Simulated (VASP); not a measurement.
Calculation: PBE GGA, VASP's PBE PAW potentials (set 64) (plane waves; VASP).

The input files of a VASP run:

File KPOINTS:
```
Automatic mesh
0
Gamma
10 10 1
0 0 0
```

File POSCAR:
```
Fe(100) slab
1
    2.8337310408    -0.0000000000     0.0000000000
   -0.0000000000     2.8337310408     0.0000000000
   -0.0000000000     0.0000000000    28.9790961838
Fe
10
Direct
  0.5000000000   0.0000000000   0.2794448190
  0.0000000000   0.5000000000   0.3273387793
  0.5000000000   0.0000000000   0.3778065841
  0.0000000000   0.5000000000   0.4270363965
  0.5000000000   0.0000000000   0.4755942718
  1.0000000000   0.5000000000   0.5244057282
  0.5000000000   0.0000000000   0.5729636035
  1.0000000000   0.5000000000   0.6221934159
  0.5000000000   0.0000000000   0.6726612207
  0.0000000000   0.5000000000   0.7205551810
```

### INCAR
```
# general
SYSTEM   =  Fe(100) slab
PREC     =  Normal
ENCUT    =  400
LREAL    =  F
LASPH    =  T   # aspherical one-centre terms

# electronic loop
EDIFF    =  1E-5
NELM     =  100   # most electronic steps
NELMIN   =  4
ALGO     =  Normal   # blocked Davidson
LMAXMIX  =  4   # l cut-off of mixed one-centre charges

# smearing
ISMEAR   =  1   # Methfessel-Paxton
SIGMA    =  0.1   # width (eV)

# functional
GGA      =  PE

# spin
ISPIN    =  2   # spin-polarised
MAGMOM   =  10*2.5

# ions
IBRION   =  2   # conjugate gradients
NSW      =  120
ISIF     =  2
EDIFFG   =  -0.03

# output
LWAVE    =  T
LCHARG   =  F
LORBIT   =  10

# other
LDIPOL   =  T
IDIPOL   =  3
DIPOL    =  0.5 0.5 0.5
```

POTCAR, in this order: Fe (PBE.64 set). Program: vasp_std.

The resulting files:

OSZICAR:
```
       N       E                     dE             d eps       ncg     rms          rms(c)
DAV:   1     0.631052745255E+03    0.63105E+03   -0.29025E+04  5124   0.118E+03
DAV:   2    -0.370554238208E+02   -0.66811E+03   -0.62594E+03  5129   0.319E+02
DAV:   3    -0.879191886956E+02   -0.50864E+02   -0.43065E+02  5467   0.121E+02
DAV:   4    -0.902691247901E+02   -0.23499E+01   -0.22498E+01  5485   0.293E+01
DAV:   5    -0.903247045349E+02   -0.55580E-01   -0.55363E-01  5968   0.358E+00    0.364E+01
DAV:   6    -0.194558701457E+03   -0.10423E+03   -0.27399E+02  8753   0.221E+02    0.111E+02
DAV:   7    -0.107732826586E+03    0.86826E+02   -0.24417E+02  8315   0.112E+02    0.796E+01
DAV:   8    -0.896960918748E+02    0.18037E+02   -0.11573E+02  7863   0.104E+02    0.530E+01
DAV:   9    -0.842936672583E+02    0.54024E+01   -0.37461E+01  6635   0.724E+01    0.422E+01
DAV:  10    -0.786559305308E+02    0.56377E+01   -0.32648E+01  7174   0.772E+01    0.262E+01
DAV:  11    -0.783226938787E+02    0.33324E+00   -0.14859E+01  6969   0.404E+01    0.187E+01
DAV:  12    -0.788280859715E+02   -0.50539E+00   -0.57423E+00  6819   0.368E+01    0.173E+01
DAV:  13    -0.788744822342E+02   -0.46396E-01   -0.23329E+00  6795   0.240E+01    0.113E+01
DAV:  14    -0.796597333815E+02   -0.78525E+00   -0.15058E+00  6713   0.902E+00    0.885E+00
DAV:  15    -0.797246767556E+02   -0.64943E-01   -0.10151E+00  7539   0.117E+01    0.378E+00
DAV:  16    -0.798236491273E+02   -0.98972E-01   -0.44757E-01  7809   0.817E+00    0.592E+00
DAV:  17    -0.798091128293E+02    0.14536E-01   -0.13880E-01  7031   0.444E+00    0.373E+00
DAV:  18    -0.798461041128E+02   -0.36991E-01   -0.74377E-02  6590   0.296E+00    0.359E+00
DAV:  19    -0.797658161810E+02    0.80288E-01   -0.86976E-02  6710   0.338E+00    0.203E+00
DAV:  20    -0.797292264791E+02    0.36590E-01   -0.32589E-02  7132   0.163E+00    0.115E+00
DAV:  21    -0.797330655357E+02   -0.38391E-02   -0.79220E-03  6542   0.127E+00    0.151E+00
DAV:  22    -0.797197901498E+02    0.13275E-01   -0.44357E-03  6286   0.866E-01    0.951E-01
DAV:  23    -0.797242977689E+02   -0.45076E-02   -0.29143E-03  6344   0.609E-01    0.117E+00
DAV:  24    -0.797339228893E+02   -0.96251E-02   -0.64058E-03  7451   0.731E-01    0.808E-01
DAV:  25    -0.797491341901E+02   -0.15211E-01   -0.33673E-03  5810   0.493E-01    0.968E-01
DAV:  26    -0.797619810361E+02   -0.12847E-01   -0.36519E-03  7080   0.643E-01    0.505E-01
DAV:  27    -0.797832148374E+02   -0.21234E-01   -0.39383E-03  6076   0.301E-01    0.342E-01
DAV:  28    -0.798144795016E+02   -0.31265E-01   -0.39079E-03  5706   0.255E-01    0.251E-01
DAV:  29    -0.798259093858E+02   -0.11430E-01   -0.28848E-04  6179   0.137E-01    0.170E-01
DAV:  30    -0.798401356494E+02   -0.14226E-01   -0.26109E-04  5419   0.132E-01    0.202E-01
DAV:  31    -0.798703072619E+02   -0.30172E-01   -0.63861E-04  5300   0.102E-01    0.170E-01
DAV:  32    -0.798927126212E+02   -0.22405E-01   -0.54694E-04  5753   0.958E-02    0.132E-01
DAV:  33    -0.799006757321E+02   -0.79631E-02   -0.30219E-04  6090   0.102E-01    0.595E-02
DAV:  34    -0.799019217205E+02   -0.12460E-02   -0.10022E-04  5591   0.636E-02    0.308E-02
DAV:  35    -0.799034422895E+02   -0.15206E-02   -0.10497E-04  4964   0.479E-02    0.480E-02
DAV:  36    -0.799043651162E+02   -0.92283E-03   -0.50166E-05  4319   0.353E-02    0.450E-02
DAV:  37    -0.799045898738E+02   -0.22476E-03   -0.10550E-05  3496   0.173E-02    0.416E-02
DAV:  38    -0.799046817830E+02   -0.91909E-04   -0.44012E-06  3367   0.102E-02    0.418E-02
DAV:  39    -0.799047145048E+02   -0.32722E-04   -0.53293E-06  3490   0.117E-02    0.354E-02
DAV:  40    -0.799047227928E+02   -0.82880E-05   -0.38885E-06  3595   0.137E-02
   1 F= -.79904723E+02 E0= -.79901881E+02  d E =-.799047E+02  mag=    24.4765
       N       E                     dE             d eps       ncg     rms          rms(c)
DAV:   1    -0.799046871075E+02    0.27397E-04   -0.33212E-02  5219   0.652E-01    0.130E-01
DAV:   2    -0.799074168483E+02   -0.27297E-02   -0.63495E-03  8365   0.106E+00    0.779E-01
DAV:   3    -0.799049699957E+02    0.24469E-02   -0.70950E-03  8060   0.112E+00    0.243E-01
DAV:   4    -0.799051005369E+02   -0.13054E-03   -0.78410E-04  7712   0.494E-01    0.211E-01
DAV:   5    -0.799048834308E+02    0.21711E-03   -0.46132E-04  7284   0.383E-01    0.341E-02
DAV:   6    -0.799048836204E+02   -0.18965E-06   -0.40408E-05  4829   0.902E-02
   2 F= -.79904884E+02 E0= -.79902051E+02  d E =-.160828E-03  mag=    24.4764
```

OUTCAR:
```
------------------------ aborting loop because EDIFF is reached ----------------------------------------
  FORCE on cell =-STRESS in cart. coord.  units (eV):
  Direction    XX          YY          ZZ          XY          YZ          ZX
  --------------------------------------------------------------------------------------
  Total       -2.2069408     -2.2069408     -0.1409392      0.0000000      0.0000000     -0.0000000
  in kB      -15.1949467    -15.1949467     -0.9703767      0.0000000      0.0000000     -0.0000000
  external PRESSURE =     -10.4534234 kB  Pullay stress =       0.0000000 kB
  volume of cell :      232.70
      direct lattice vectors                 reciprocal lattice vectors
     2.833731041  0.000000000  0.000000000     0.352891642  0.000000000  0.000000000
     0.000000000  2.833731041  0.000000000     0.000000000  0.352891642  0.000000000
     0.000000000  0.000000000 28.979096184     0.000000000  0.000000000  0.034507632
 POSITION                                       TOTAL-FORCE (eV/Angst)
 -----------------------------------------------------------------------------------
      1.41687      2.83373      8.09861        -0.000000      0.000000      0.003917
      2.83373      1.41687      9.48544        -0.000000      0.000000     -0.007138
      1.41687      2.83373     10.94676         0.000000      0.000000     -0.023190
      2.83373      1.41687     12.37459         0.000000      0.000000     -0.016597
      1.41687      0.00000     13.78163         0.000000      0.000000     -0.007568
      2.83373      1.41687     15.19746         0.000000      0.000000      0.007568
      1.41687      2.83373     16.60451         0.000000      0.000000      0.016597
      2.83373      1.41687     18.03234         0.000000      0.000000      0.023190
      1.41687      2.83373     19.49365         0.000000      0.000000      0.007138
      2.83373      1.41687     20.88048         0.000000      0.000000     -0.003917
 -----------------------------------------------------------------------------------
    total drift:                                0.000000      0.000000      0.000000
  FREE ENERGIE OF THE ION-ELECTRON SYSTEM (eV)
  ---------------------------------------------------
  free  energy   TOTEN  =       -79.9048836204 eV

  energy  without entropy=      -79.8963845791  energy(sigma->0) =      -79.90205061

 total charge

# of ion       s       p       d       tot
------------------------------------------
    1        0.458   0.340   6.142   6.940
    2        0.481   0.518   6.263   7.262
    3        0.481   0.526   6.221   7.227
    4        0.485   0.536   6.245   7.266
    5        0.488   0.543   6.240   7.271
    6        0.488   0.543   6.240   7.271
    7        0.485   0.536   6.245   7.266
    8        0.481   0.526   6.221   7.227
    9        0.481   0.518   6.263   7.262
   10        0.458   0.340   6.142   6.940
--------------------------------------------------
tot          4.784   4.925  62.222  71.931

 magnetization (x)

# of ion       s       p       d       tot
------------------------------------------
    1        0.007  -0.001   2.936   2.941
    2       -0.019  -0.053   2.403   2.331
    3       -0.011  -0.054   2.479   2.413
    4       -0.015  -0.058   2.297   2.224
    5       -0.014  -0.058   2.259   2.188
    6       -0.014  -0.058   2.259   2.188
    7       -0.015  -0.058   2.297   2.224
    8       -0.011  -0.054   2.479   2.413
    9       -0.019  -0.053   2.403   2.331
   10        0.007  -0.001   2.936   2.941
--------------------------------------------------
tot         -0.104  -0.448  24.749  24.196

 reached required accuracy - stopping structural energy minimisation
```
(Selected blocks of OUTCAR.)

### CONTCAR
```
Fe(100) slab
   1.00000000000000
     2.8337310408000000    0.0000000000000000    0.0000000000000000
     0.0000000000000000    2.8337310408000000    0.0000000000000000
     0.0000000000000000    0.0000000000000000   28.9790961837999994
  Fe
    10
Direct
     0.5000000000000000    1.0000000000000000    0.2794639870889871
     1.0000000000000000    0.5000000000000000    0.3273202304301001
     0.5000000000000000    1.0000000000000000    0.3777466744818818
     1.0000000000000000    0.5000000000000000    0.4270177668663185
     0.5000000000000000    0.0000000000000000    0.4755715219999442
     1.0000000000000000    0.5000000000000000    0.5244284780000558
     0.5000000000000000    1.0000000000000000    0.5729822331336815
     1.0000000000000000    0.5000000000000000    0.6222533255181183
     0.5000000000000000    1.0000000000000000    0.6726797695698999
     1.0000000000000000    0.5000000000000000    0.7205360129110130
```

The cell is a thin slab with vacuum, built from Fe (bcc): (100) face.
